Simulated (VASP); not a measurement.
Method: optB88-vdW, VASP's PBE PAW potentials (set 64) (plane waves; VASP 6.6.1).

Input for VASP

### POSCAR
```
ZrSe2
1.0
  1.8811231153  -3.2582010420   0.0000000000
  1.8811231153   3.2582010420   0.0000000000
  0.0000000000   0.0000000000   6.1229573640
Zr Se
1 2
Direct
  0.0000000000   0.0000000000   0.0000000000
  0.3333330000   0.6666670000   0.2564794295
  0.6666670000   0.3333330000   0.7435205705
```

File KPOINTS:
```
Automatic mesh
0
Gamma
7 7 4
0 0 0
```

INCAR:
```
# general
SYSTEM   = ZrSe2
PREC     = Accurate
ENCUT    = 520
LREAL    = .FALSE.
LASPH    = .TRUE.

# electronic loop
EDIFF    = 1E-7
NELM     = 100
ALGO     = Normal
LMAXMIX  = 4

# smearing
ISMEAR   = 0
SIGMA    = 0.05

# functional
GGA      = BO
LUSE_VDW = .TRUE.
AGGAC    = 0.0
PARAM1   = 0.1833333333
PARAM2   = 0.22

# ions
IBRION   = 2
NSW      = 30
ISIF     = 4
EDIFFG   = -0.01

# output
LWAVE    = .FALSE.
LCHARG   = .FALSE.
```

POTCAR, in this order: Zr_sv Se (PBE.64 set). Program: vasp_std.

Output

### OSZICAR
```
       N       E                     dE             d eps       ncg     rms          rms(c)
DAV:   1     0.181706425484E+03    0.18171E+03   -0.11950E+04   896   0.137E+03
DAV:   2    -0.545603080487E+01   -0.18716E+03   -0.18531E+03  1184   0.304E+02
DAV:   3    -0.152323601399E+02   -0.97763E+01   -0.97632E+01  1624   0.652E+01
DAV:   4    -0.153477131495E+02   -0.11535E+00   -0.11532E+00  1136   0.734E+00
DAV:   5    -0.153521354733E+02   -0.44223E-02   -0.44222E-02  1408   0.870E-01    0.137E+01
DAV:   6    -0.137143492968E+02    0.16378E+01   -0.83263E+00  1072   0.147E+01    0.552E+00
DAV:   7    -0.136667144512E+02    0.47635E-01   -0.51464E-01  1120   0.431E+00    0.270E+00
DAV:   8    -0.136690921399E+02   -0.23777E-02   -0.10068E-01  1240   0.198E+00    0.533E-01
DAV:   9    -0.136705608462E+02   -0.14687E-02   -0.99577E-03  1184   0.780E-01    0.214E-01
DAV:  10    -0.136708391824E+02   -0.27834E-03   -0.91372E-04  1408   0.261E-01    0.759E-02
DAV:  11    -0.136708223335E+02    0.16849E-04   -0.28934E-05  1144   0.436E-02    0.244E-02
DAV:  12    -0.136708301834E+02   -0.78499E-05   -0.18044E-05  1128   0.347E-02    0.628E-03
DAV:  13    -0.136708303990E+02   -0.21555E-06   -0.65644E-07  1280   0.615E-03    0.213E-03
DAV:  14    -0.136708304199E+02   -0.20906E-07   -0.72288E-08   840   0.214E-03
   1 F= -.13670830E+02 E0= -.13670830E+02  d E =-.136708E+02
       N       E                     dE             d eps       ncg     rms          rms(c)
DAV:   1    -0.136769134155E+02   -0.60830E-02   -0.46863E-01   896   0.331E+00    0.350E-01
DAV:   2    -0.136784215689E+02   -0.15082E-02   -0.18215E-02  1088   0.681E-01    0.146E-01
DAV:   3    -0.136783833741E+02    0.38195E-04   -0.26114E-04  1168   0.970E-02    0.931E-02
DAV:   4    -0.136783744317E+02    0.89424E-05   -0.10437E-04  1088   0.567E-02    0.110E-02
DAV:   5    -0.136783731206E+02    0.13110E-05   -0.12053E-05  1104   0.206E-02    0.744E-03
DAV:   6    -0.136783726556E+02    0.46500E-06   -0.17584E-06  1136   0.792E-03    0.391E-03
DAV:   7    -0.136783726078E+02    0.47871E-07   -0.29430E-07   952   0.318E-03
   2 F= -.13678373E+02 E0= -.13678372E+02  d E =-.754219E-02
       N       E                     dE             d eps       ncg     rms          rms(c)
DAV:   1    -0.136793464935E+02   -0.97384E-03   -0.34665E-01   896   0.285E+00    0.299E-01
DAV:   2    -0.136804722174E+02   -0.11257E-02   -0.13578E-02  1080   0.587E-01    0.123E-01
DAV:   3    -0.136804450042E+02    0.27213E-04   -0.19477E-04  1184   0.834E-02    0.788E-02
DAV:   4    -0.136804377455E+02    0.72586E-05   -0.79100E-05  1088   0.493E-02    0.901E-03
DAV:   5    -0.136804367061E+02    0.10395E-05   -0.94069E-06  1088   0.181E-02    0.637E-03
DAV:   6    -0.136804363369E+02    0.36919E-06   -0.14031E-06  1112   0.702E-03    0.338E-03
DAV:   7    -0.136804362918E+02    0.45088E-07   -0.20839E-07   768   0.276E-03
   3 F= -.13680436E+02 E0= -.13680434E+02  d E =-.960587E-02
       N       E                     dE             d eps       ncg     rms          rms(c)
DAV:   1    -0.136843578201E+02   -0.39215E-02   -0.19336E-01   896   0.342E+00    0.300E-01
DAV:   2    -0.136819354449E+02    0.24224E-02   -0.12322E-02  1048   0.680E-01    0.150E-01
DAV:   3    -0.136815303720E+02    0.40507E-03   -0.87682E-04  1184   0.201E-01    0.660E-02
DAV:   4    -0.136814332718E+02    0.97100E-04   -0.26100E-04  1224   0.116E-01    0.196E-02
DAV:   5    -0.136814322833E+02    0.98847E-06   -0.33428E-05  1048   0.371E-02    0.876E-03
DAV:   6    -0.136814316395E+02    0.64376E-06   -0.32328E-06  1208   0.106E-02    0.456E-03
DAV:   7    -0.136814316470E+02   -0.74053E-08   -0.11501E-06  1160   0.598E-03    0.124E-03
DAV:   8    -0.136814316397E+02    0.72514E-08   -0.10297E-07   552   0.205E-03
   4 F= -.13681432E+02 E0= -.13681427E+02  d E =-.995348E-03
       N       E                     dE             d eps       ncg     rms          rms(c)
DAV:   1    -0.136833890296E+02   -0.19574E-02   -0.11486E-01   896   0.263E+00    0.231E-01
DAV:   2    -0.136819596139E+02    0.14294E-02   -0.72706E-03  1056   0.524E-01    0.116E-01
DAV:   3    -0.136817188521E+02    0.24076E-03   -0.52041E-04  1168   0.155E-01    0.508E-02
DAV:   4    -0.136816614731E+02    0.57379E-04   -0.15458E-04  1240   0.894E-02    0.151E-02
DAV:   5    -0.136816608352E+02    0.63788E-06   -0.20328E-05  1024   0.287E-02    0.683E-03
DAV:   6    -0.136816604176E+02    0.41769E-06   -0.20048E-06  1192   0.830E-03    0.353E-03
DAV:   7    -0.136816604133E+02    0.42060E-08   -0.70948E-07  1144   0.468E-03
   5 F= -.13681660E+02 E0= -.13681653E+02  d E =-.122412E-02
```

**OUTCAR**
```
------------------------ aborting loop because EDIFF is reached ----------------------------------------
  FORCE on cell =-STRESS in cart. coord.  units (eV):
  Direction    XX          YY          ZZ          XY          YZ          ZX
  --------------------------------------------------------------------------------------
  Total        0.4923677      0.4923678      0.4960787      0.0000000     -0.0000000      0.0000000
  in kB       10.5102683     10.5102700     10.5894859      0.0000000     -0.0000000      0.0000000
  external PRESSURE =      10.5366747 kB  Pullay stress =       0.0000000 kB
  volume of cell :       75.06
      direct lattice vectors                 reciprocal lattice vectors
     1.887989673 -3.270094299  0.000000000     0.264831957 -0.152900789 -0.000000000
     1.887989673  3.270094299 -0.000000000     0.264831957  0.152900789  0.000000000
    -0.000000000 -0.000000000  6.078500305    -0.000000000  0.000000000  0.164514263
  FREE ENERGIE OF THE ION-ELECTRON SYSTEM (eV)
  ---------------------------------------------------
  free  energy   TOTEN  =       -13.6816604133 eV

  energy  without entropy=      -13.6816464500  energy(sigma->0) =      -13.68165343

 reached required accuracy - stopping structural energy minimisation
```
(Selected blocks of OUTCAR.)

CONTCAR:
```
ZrSe2
   1.00000000000000
     1.8879896725042860   -3.2700942989804402    0.0000000000000000
     1.8879896725042860    3.2700942989804402   -0.0000000000000000
    -0.0000000000000000   -0.0000000000000000    6.0785003048256945
  Zr              Se
     1     2
Direct
     0.0000000000000000    0.0000000000000000    0.0000000000000000
     0.3333330000000032    0.6666669999999968    0.2618955720813678
     0.6666669999999968    0.3333330000000032    0.7381044279186322
```

The compound is ZrSe2 in the 1T layered structure. This cell is one point of a volume scan, at 0.97 of the reference volume. Symmetry was kept, so distortions that lower it aren't found.
